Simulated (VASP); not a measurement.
# LuNb (Pm-3m) in VASP: single point with r2SCAN

Aim: the single point of LuNb with r2SCAN.

Program: VASP 6.6.1. These are calculated values, not measurements. Logs are shortened: lines on timing, memory, paths and dates and some standing lists are left out, and cuts for length are marked.

## (1) The cell of the first run

The structure is cubic, space group Pm-3m (No. 221). Conventional cell: a = 3.531 Å, b = 3.531 Å, c = 3.531 Å, α = 90.00°, β = 90.00°, γ = 90.00°. Within 4.0 Å of Lu (site symmetry m-3m) lie 8 Nb at 3.06 Å and 6 Lu at 3.53 Å. Within 4.0 Å of Nb (site symmetry m-3m) lie 8 Lu at 3.06 Å and 6 Nb at 3.53 Å.

## (2) Single point, r2SCAN

Input file POSCAR:

```
LuNb
1.0
    3.5307653587      0.0000000000      0.0000000000
    0.0000000000      3.5307653587      0.0000000000
    0.0000000000      0.0000000000      3.5307653587
Lu Nb
1 1
Direct
    0.0000000000      0.0000000000      0.0000000000
    0.5000000000      0.5000000000      0.5000000000
```

Input file INCAR.step1:

```
SYSTEM = LuNb
PREC = Accurate
ENCUT = 520
ISMEAR = -1
SIGMA = 0.1
LREAL = .FALSE.
LASPH = .TRUE.
NELM = 100
NBANDS = 26
GGA = PE
ALGO = Normal
EDIFF = 1E-4
LWAVE = .TRUE.
LCHARG = .FALSE.
```

Input file INCAR.step2:

```
SYSTEM = LuNb
PREC = Accurate
ENCUT = 520
EDIFF = 1E-6
ISMEAR = -1
SIGMA = 0.1
LREAL = .FALSE.
LASPH = .TRUE.
NELM = 100
ALGO = Normal
ISIF = 2
LWAVE = .FALSE.
LCHARG = .TRUE.
METAGGA = R2SCAN
LMIXTAU = .TRUE.
LELF = .TRUE.
LVHAR = .TRUE.
NBANDS = 26
ISTART = 1
```

Input file KPOINTS:

```
regular mesh
0
G
  13 13 13
  0 0 0
```

Potentials or basis: VASP PAW PBE potentials, release 64 (Lu, Nb_sv).

Started as:

```bash
> cat potpaw_PBE.64/Lu/POTCAR potpaw_PBE.64/Nb_sv/POTCAR > POTCAR
> cp INCAR.step1 INCAR
> mpirun -np 1 vasp_std > vasp.out
> cp INCAR.step2 INCAR
> mpirun -np 1 vasp_std > vasp.out
```

OUTCAR:

```text
SYSTEM = LuNb
   PREC = Accurate
   ENCUT = 520
   EDIFF = 1E-6
   ISMEAR = -1
   LREAL = .FALSE.
   LASPH = .TRUE.
   NELM = 100
   ISIF = 2
   METAGGA = R2SCAN
   ISTART = 1

 ion  position               nearest neighbor table
   1  0.000  0.000  0.000-   2 3.06   2 3.06   2 3.06   2 3.06   2 3.06   2 3.06   2 3.06   2 3.06

   2  0.500  0.500  0.500-   1 3.06   1 3.06   1 3.06   1 3.06   1 3.06   1 3.06   1 3.06   1 3.06

  LATTYP: Found a simple cubic cell.
 ALAT       =     3.5307653587

  Lattice vectors:

 A1 = (   3.5307653587,   0.0000000000,   0.0000000000)
 A2 = (   0.0000000000,   3.5307653587,   0.0000000000)
 A3 = (   0.0000000000,   0.0000000000,   3.5307653587)

Analysis of symmetry for initial positions (statically):
=====================================================================
 Subroutine PRICEL returns:
 Original cell was already a primitive cell.

 Routine SETGRP: Setting up the symmetry group for a
 simple cubic supercell.

 Subroutine GETGRP returns: Found 48 space group operations
 (whereof 48 operations were pure point group operations)
 out of a pool of 48 trial point group operations.

The static configuration has the point symmetry O_h .

Analysis of symmetry for dynamics (positions and initial velocities):
=====================================================================
 Subroutine PRICEL returns:
 Original cell was already a primitive cell.

 Routine SETGRP: Setting up the symmetry group for a
 simple cubic supercell.

 Subroutine GETGRP returns: Found 48 space group operations
 (whereof 48 operations were pure point group operations)
 out of a pool of 48 trial point group operations.

The dynamic configuration has the point symmetry O_h .

 Subroutine INISYM returns: Found 48 space group operations
 (whereof 48 operations are pure point group operations),
 and found     1 'primitive' translations

----------------------------------------------------------------------------------------

                                     Primitive cell

  volume of cell :      44.0156

  direct lattice vectors                    reciprocal lattice vectors
     3.530765359  0.000000000  0.000000000     0.283224711  0.000000000  0.000000000
     0.000000000  3.530765359  0.000000000     0.000000000  0.283224711  0.000000000
     0.000000000  0.000000000  3.530765359     0.000000000  0.000000000  0.283224711

  length of vectors
     3.530765359  3.530765359  3.530765359     0.283224711  0.283224711  0.283224711

  position of ions in fractional coordinates (direct lattice)
     0.000000000  0.000000000  0.000000000
[... 77 lines left out ...]
   NELM   =    100;   NELMIN=  2; NELMDL=  0     # of ELM steps
   EDIFF  = 0.1E-05   stopping-criterion for ELM
   LREAL  =      F    real-space projection
   EDIFFG = 0.1E-04   stopping-criterion for IOM
   NSW    =      0    number of steps for IOM
   IBRION =     -1    ionic relax: 0-MD 1-quasi-New 2-CG
   NFREE  =      0    steps in history (QN), initial steepest desc. (CG)
   ISIF   =      2    stress and relaxation
   ISYM   =      2    0-nonsym 1-usesym 2-fastsym
   POTIM  = 0.5000    time-step for ionic-motion
   TEBEG  =    0.0;   TEEND  =   0.0 temperature during run
   PSTRESS=    0.0 pullay stress
   NELECT =      38.0000    total number of electrons
   NUPDOWN=      -1.0000    fix difference up-down
   EMIN   =  10.00;   EMAX   =-10.00  energy-range for DOS
   EFERMI =   0.00;   METHOD = LEGACY
   ISMEAR =    -1;   SIGMA  =   0.10  broadening in eV -4-tet -1-fermi 0-gaus
   EFERMI_NEDOS =   21; number of points for ismear=-14 and -15
   IALGO  =     38    algorithm
   IMIX   =      4    mixing-type and parameters
     AMIX     =   0.40;   BMIX     =  1.00
     AMIX_MAG =   1.60;   BMIX_MAG =  1.00
  volume/ion in A,a.u.               =      22.01       148.52
  Fermi-wavevector in a.u.,A,eV,Ry     =   1.558836  2.945773 33.061757  2.429971
  Thomas-Fermi vector in A             =   2.662283
   LORBIT       =      0    0 simple, 1 ext, 2 COOP (PROOUT), +10 PAW based schemes
   METAGGA = R2SCAN    functional components
   LHFCALC =     F    Hartree Fock is set to
   AEXX    =    0.0000 exact exchange contribution
   IVDW    =     0    specifies the selected vdW correction
   LEPSILON=     F    determine dielectric tensor
   LRPA    =     F    only Hartree local field effects (RPA)
 non-spin polarized calculation
  energy-cutoff  :      520.00
  volume of cell :       44.02
 maximum number of plane-waves:      1213
 NGX is ok and might be reduce to    28
   NGX = 13   NGY = 13   NGZ = 13

 number of electron      38.0000012 magnetization

 Free energy of the ion-electron system (eV)
  ---------------------------------------------------
  ext. energy  EPLUGINS =         0.00000000
  ---------------------------------------------------
  free energy    TOTEN  =       -61.90358249 eV

  energy without entropy =      -61.78436415  energy(sigma->0) =      -61.84397332

 E-fermi :   5.9905     XC(G=0): -12.8222

 val. band max:        5.9903560201   @ k =   0.3846   0.3846   0.3077
 cond. band min:       6.0058392547   @ k =   0.3846   0.2308   0.1538
 fundamental gap:      0.0154832346
 Fermi energy:         5.9905324600

 k-point     1 :       0.0000    0.0000    0.0000
  band No.  band energies     occupation
      1     -50.9791      2.00000
      2     -50.3583      2.00000
      3     -25.7101      2.00000
      4     -25.7101      2.00000
      5     -25.7101      2.00000
      6     -20.8997      2.00000
[... 685 lines left out ...]
     25      11.9186      0.00000
     26      13.5427      0.00000

 [... further k-points ...]

------------------------ aborting loop because EDIFF is reached ----------------------------------------

  FORCE on cell =-STRESS in cart. coord.  units (eV):
  Direction    XX          YY          ZZ          XY          YZ          ZX
  --------------------------------------------------------------------------------------
  -------------------------------------------------------------------------------------
  Total        0.0822455      0.0822455      0.0822455      0.0000000      0.0000000     -0.0000000
  in kB        2.9937560      2.9937560      2.9937560      0.0000000      0.0000000     -0.0000000
  external PRESSURE =       2.9937560 kB  Pullay stress =       0.0000000 kB

 VOLUME and BASIS-vectors are now :
 -----------------------------------------------------------------------------
  energy-cutoff  :      520.00
  volume of cell :       44.02
      direct lattice vectors                 reciprocal lattice vectors
     3.530765359  0.000000000  0.000000000     0.283224711  0.000000000  0.000000000
     0.000000000  3.530765359  0.000000000     0.000000000  0.283224711  0.000000000
     0.000000000  0.000000000  3.530765359     0.000000000  0.000000000  0.283224711

 POSITION                                       TOTAL-FORCE (eV/Angst)
 -----------------------------------------------------------------------------------
      0.00000      0.00000      0.00000         0.000000      0.000000      0.000000
      1.76538      1.76538      1.76538         0.000000      0.000000      0.000000
 -----------------------------------------------------------------------------------
    total drift:                               -0.000000      0.000000      0.000000

  FREE ENERGIE OF THE ION-ELECTRON SYSTEM (eV)
  ---------------------------------------------------
  free  energy   TOTEN  =       -61.9035824875 eV

  energy  without entropy=      -61.7843641525  energy(sigma->0) =      -61.84397332
```

OUTCAR.step1:

```text
SYSTEM = LuNb
   PREC = Accurate
   ENCUT = 520
   ISMEAR = -1
   LREAL = .FALSE.
   LASPH = .TRUE.
[... 918 lines left out ...]
      0.00000      0.00000      0.00000         0.000000      0.000000      0.000000
      1.76538      1.76538      1.76538         0.000000      0.000000      0.000000
 -----------------------------------------------------------------------------------
    total drift:                               -0.000000      0.000000      0.000000

  FREE ENERGIE OF THE ION-ELECTRON SYSTEM (eV)
  ---------------------------------------------------
  free  energy   TOTEN  =       -13.8073742411 eV

  energy  without entropy=      -13.6839692568  energy(sigma->0) =      -13.74567175
```

OSZICAR.step1:

```text
N       E                     dE             d eps       ncg     rms          rms(c)
DAV:   1     0.268168436031E+03    0.26817E+03   -0.17183E+04  5944   0.462E+03
DAV:   2     0.177070181118E+02   -0.25046E+03   -0.24343E+03  4760   0.627E+02
DAV:   3    -0.124244719791E+02   -0.30131E+02   -0.29342E+02  6756   0.143E+02
DAV:   4    -0.145808614603E+02   -0.21564E+01   -0.21264E+01  6650   0.287E+01
DAV:   5    -0.146736581920E+02   -0.92797E-01   -0.92601E-01  7008   0.509E+00    0.688E+00
DAV:   6    -0.138748958860E+02    0.79876E+00   -0.55976E+00  6320   0.120E+01    0.256E+00
DAV:   7    -0.138148095093E+02    0.60086E-01   -0.56910E-01  7670   0.998E+00    0.163E+00
DAV:   8    -0.138067397865E+02    0.80697E-02   -0.52574E-02  6768   0.211E+00    0.546E-01
DAV:   9    -0.138070535211E+02   -0.31373E-03   -0.13362E-02  7390   0.738E-01    0.214E-01
DAV:  10    -0.138073765204E+02   -0.32300E-03   -0.97249E-04  5512   0.247E-01    0.235E-02
DAV:  11    -0.138073742411E+02    0.22793E-05   -0.55788E-05  3064   0.578E-02
   1 F= -.13807374E+02 E0= -.13745672E+02  d E =-.123405E+00
```

Run time: 2.6 min. Hardware: 1 thread of Intel Xeon 6975P-C (Granite Rapids), shared host; peak memory 0.25 GiB.

Results:

```
Free energy            : -61.9036 eV
Pressure               : 0.3 GPa
Band gap on the k mesh : zero (bands 19 and 20 overlap by 1.70 eV)
```

Levels at points of the mesh, in eV from the Fermi level:
| k point | band 15 | band 16 | band 17 | band 18 | band 19 | band 20 | band 21 | band 22 | band 23 | band 24 |
| --- | --- | --- | --- | --- | --- | --- | --- | --- | --- | --- |
| (0.00, 0.00, 0.00) | -4.31 | -4.31 | -2.78 | -2.78 | 1.14 | 1.14 | 1.14 | 4.50 | 4.50 | 7.49 |

Caveat: the PAW data sets were made with another functional, which shifts forces and pressure a little; spin-orbit coupling is left out, which moves the levels of the heavy elements.
